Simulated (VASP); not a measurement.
Level of theory: r2SCAN meta-GGA, VASP's PBE PAW potentials (set 64) (plane waves; VASP).

A VASP calculation is set up with these files.

### INCAR
```
ALGO = Normal
CSHIFT = 0.1
EDIFF = 1E-7
ENCUT = 400
ISMEAR = 0
LASPH = .TRUE.
LCHARG = .FALSE.
LMAXMIX = 4
LMIXTAU = .TRUE.
LOPTICS = .TRUE.
LPEAD = .TRUE.
LREAL = .FALSE.
LWAVE = .FALSE.
METAGGA = R2SCAN
NBANDS = 27
NEDOS = 1001
NELM = 100
PREC = Accurate
SIGMA = 0.01
SYSTEM = CsH
```

KPOINTS:
```
Automatic mesh
0
Gamma
9 9 9
0 0 0
```

### POSCAR
```
CsH
1
    3.8077039758    -0.0000000000     0.0000000000
    0.0000000000     3.8077039758     0.0000000000
   -0.0000000000     0.0000000000     3.8077039758
Cs H
1 1
Direct
  0.0000000000   0.0000000000   0.0000000000
  0.5000000000   0.5000000000   0.5000000000
```

POTCAR, in this order: Cs_sv H (PBE.64 set). Program: vasp_std.

The run wrote:

File OUTCAR:
```
 ion  position               nearest neighbor table
   1  0.000  0.000  0.000-
   2  0.500  0.500  0.500-
  LATTYP: Found a simple cubic cell.
 ALAT       =     3.8077039758
 Subroutine PRICEL returns:
 Original cell was already a primitive cell.
 Subroutine GETGRP returns: Found 48 space group operations
The static configuration has the point symmetry O_h .
The dynamic configuration has the point symmetry O_h .
 Subroutine INISYM returns: Found 48 space group operations
 Subroutine IBZKPT returns following result:
 Found     35 irreducible k-points:

 Following reciprocal coordinates:
            Coordinates               Weight
  0.000000  0.000000  0.000000      1.000000
  0.111111  0.000000  0.000000      6.000000
  0.222222  0.000000  0.000000      6.000000
  0.333333  0.000000  0.000000      6.000000
  0.444444  0.000000  0.000000      6.000000
  0.111111  0.111111  0.000000     12.000000
  0.222222  0.111111  0.000000     24.000000
  0.333333  0.111111  0.000000     24.000000
  0.444444  0.111111  0.000000     24.000000
...
```

OSZICAR:
```
       N       E                     dE             d eps       ncg     rms          rms(c)
DAV:   1     0.102602272310E+02    0.10260E+02   -0.32978E+03  1890   0.262E+02
DAV:   2    -0.298486523330E+02   -0.40109E+02   -0.37916E+02  2397   0.708E+01
DAV:   3    -0.316899721091E+02   -0.18413E+01   -0.18283E+01  2298   0.137E+01
DAV:   4    -0.316969700023E+02   -0.69979E-02   -0.69972E-02  2250   0.872E-01
DAV:   5    -0.316969841125E+02   -0.14110E-04   -0.14110E-04  2205   0.443E-02    0.329E+00
DAV:   6    -0.285816470992E+02    0.31153E+01   -0.32828E-01  1917   0.211E+00    0.186E+00
DAV:   7    -0.289214433319E+02   -0.33980E+00   -0.12551E+00  1960   0.300E+00    0.135E+00
DAV:   8    -0.288604782124E+02    0.60965E-01   -0.46489E-01  1985   0.231E+00    0.382E-01
DAV:   9    -0.287069894221E+02    0.15349E+00   -0.30714E-01  1917   0.198E+00    0.849E-01
DAV:  10    -0.289742208872E+02   -0.26723E+00   -0.16194E-01  1905   0.153E+00    0.144E-01
DAV:  11    -0.289517235456E+02    0.22497E-01   -0.17944E-02  2057   0.556E-01    0.778E-02
DAV:  12    -0.289514510209E+02    0.27252E-03   -0.45479E-04  2358   0.706E-02    0.892E-02
DAV:  13    -0.289546488190E+02   -0.31978E-02   -0.35104E-04  2003   0.862E-02    0.566E-02
DAV:  14    -0.289514400099E+02    0.32088E-02   -0.16906E-03  1962   0.175E-01    0.363E-02
DAV:  15    -0.289515849579E+02   -0.14495E-03   -0.18068E-04  1986   0.533E-02    0.244E-02
DAV:  16    -0.289515920378E+02   -0.70800E-05   -0.12937E-05  2258   0.151E-02    0.174E-02
DAV:  17    -0.289515857536E+02    0.62842E-05   -0.12546E-05  2019   0.156E-02    0.111E-02
DAV:  18    -0.289515980910E+02   -0.12337E-04   -0.70800E-06  1983   0.107E-02    0.670E-03
DAV:  19    -0.289515986839E+02   -0.59291E-06   -0.62293E-07  2267   0.327E-03    0.539E-03
DAV:  20    -0.289515979558E+02    0.72812E-06   -0.24817E-07  2010   0.217E-03    0.282E-03
DAV:  21    -0.289515976628E+02    0.29293E-06   -0.12124E-07  2010   0.158E-03    0.161E-03
DAV:  22    -0.289515978763E+02   -0.21349E-06   -0.96240E-08  1977   0.133E-03    0.105E-03
DAV:  23    -0.289515977820E+02    0.94308E-07   -0.34018E-08  2151   0.781E-04
   1 F= -.28951598E+02 E0= -.28951598E+02  d E =-.598215E-21
 imaginary and real dielectric function
```

OUTCAR:
```
------------------------ aborting loop because EDIFF is reached ----------------------------------------
  FORCE on cell =-STRESS in cart. coord.  units (eV):
  Direction    XX          YY          ZZ          XY          YZ          ZX
  --------------------------------------------------------------------------------------
  Total       -0.0034706     -0.0034706     -0.0034706      0.0000000     -0.0000000      0.0000000
  in kB       -0.1007217     -0.1007217     -0.1007217      0.0000000     -0.0000000      0.0000000
  external PRESSURE =      -0.1007217 kB  Pullay stress =       0.0000000 kB
  volume of cell :       55.21
      direct lattice vectors                 reciprocal lattice vectors
     3.807703976  0.000000000  0.000000000     0.262625458  0.000000000  0.000000000
     0.000000000  3.807703976  0.000000000     0.000000000  0.262625458  0.000000000
     0.000000000  0.000000000  3.807703976     0.000000000  0.000000000  0.262625458
 POSITION                                       TOTAL-FORCE (eV/Angst)
 -----------------------------------------------------------------------------------
      0.00000      0.00000      0.00000         0.000000      0.000000      0.000000
      1.90385      1.90385      1.90385         0.000000      0.000000      0.000000
 -----------------------------------------------------------------------------------
    total drift:                               -0.000000      0.000000     -0.000000
  FREE ENERGIE OF THE ION-ELECTRON SYSTEM (eV)
  ---------------------------------------------------
  free  energy   TOTEN  =       -28.9515977820 eV

  energy  without entropy=      -28.9515977820  energy(sigma->0) =      -28.95159778

 plasma frequency squared (from intraband transitions) (eV^2)
  --------------------------------------------------------------------------------------
       0.000       0.000       0.000
       0.000       0.000       0.000
       0.000       0.000       0.000

 plasma frequency squared (from interband transitions, int dw w eps(2)(w)) (eV^2)
  --------------------------------------------------------------------------------------
     266.625       0.000      -0.000       0.000       0.000      -0.000
      -0.000      -0.000     266.625       0.000      -0.000       0.000
       0.000       0.000      -0.000      -0.000     266.625       0.000
```
(Selected blocks of OUTCAR.)

**OUTCAR**
```
 val. band max:        0.3425252223   @ k =   0.4444   0.4444   0.4444

 cond. band min:       3.7752708567   @ k =   0.4444   0.4444   0.4444


 Fermi energy:         0.4051178131

 k-point     1 :       0.0000    0.0000    0.0000
  band No.  band energies     occupation
      1     -21.9691      2.00000
      2      -7.6442      2.00000
      3      -7.6442      2.00000
      4      -7.6442      2.00000
      5      -1.3981      2.00000
      6       4.3152      0.00000
      7       4.3152      0.00000
      8       8.5593      0.00000
      9      10.5363      0.00000
     10      10.5363      0.00000
     11      10.5363      0.00000
     12      11.6737      0.00000
     13      11.6737      0.00000
     14      11.6737      0.00000
     15      16.6179      0.00000
     16      16.6179      0.00000
     17      16.7894      0.00000
     18      16.7894      0.00000
     19      16.7894      0.00000
     20      24.5250      0.00000
     21      24.6692      0.00000
     22      25.1944      0.00000
     23      25.1944      0.00000
     24      25.1944      0.00000
     25      25.4361      0.00000
     26      25.4361      0.00000
     27      25.4361      0.00000

 k-point     2 :       0.1111    0.0000    0.0000
  band No.  band energies     occupation
      1     -21.9500      2.00000
      2      -7.8640      2.00000
      3      -7.6262      2.00000
      4      -7.6262      2.00000
      5      -1.2101      2.00000
      6       4.3911      0.00000
      7       4.5822      0.00000
      8       8.1698      0.00000
      9       9.6152      0.00000
     10       9.6152      0.00000
     11      10.5817      0.00000
     12      12.0420      0.00000
     13      12.5644      0.00000
     14      12.5644      0.00000
     15      14.6802      0.00000
     16      17.0942      0.00000
     17      17.2187      0.00000
     18      17.2187      0.00000
     19      19.0139      0.00000
     20      23.0181      0.00000
     21      23.0283      0.00000
...
```

Unless said otherwise, spin-orbit coupling is left out, though it shifts the bands of the heavy elements here.

The structure comes from a computed database's CsH entry (Pm-3m); how it stands against other phases isn't given here. It was relaxed first.

The band edges are the highest and lowest levels on the 9×9×9 mesh, which misses the zone corner R (0.5, 0.5, 0.5). The gap between them is thus an upper bound, and the true gap of this level can be smaller.
